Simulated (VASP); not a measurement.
YN (rock salt), at 0.96 of the tabulated volume:

```
CELL_PARAMETERS angstrom
      0.00000     2.40702     2.40702
      2.40702     0.00000     2.40702
      2.40702     2.40702     0.00000
ATOMIC_POSITIONS crystal
  Y  0.00000 0.00000 0.00000
  N  0.50000 0.50000 0.50000
```

The lowest empty band near X, direction across the valley's axis, from mBJ (TB09) with spin-orbit coupling in VASP (PAW); its two spin partners are averaged. The gap over the points computed is 1.03 eV, and the next band on that side lies 6.10 eV away at the edge.

Run with 520 eV cut-off, 11×11×11 Γ-centred mesh, Gaussian smearing of 0.050 eV, potentials Y_sv N.

| distance from the edge in k (1/Å) | distance in energy (meV) |
|---|---|
| 0.018 | 6.2 |
| 0.025 | 11.9 |
| 0.035 | 23.3 |
| 0.050 | 47.1 |
| 0.070 | 90.5 |

Q: Fit E(1 + αE) = ħ²k²/2m* (ħ²/2m0 = 3.810 eV Å²) and predict the row at 0.095 1/Å.

A: Least squares on the energies gives the electron mass m* = 0.198 m0 and α = 0.45 per eV, and so 161.7 meV. The run gave 161.6 meV, -0.1 meV from the fit.

Left out are points under 3 meV from the edge, since the levels carry 0.1 meV, and points farther than half the way to the next band.

The compound is YN in the rock salt structure. The cell was not relaxed at this level.
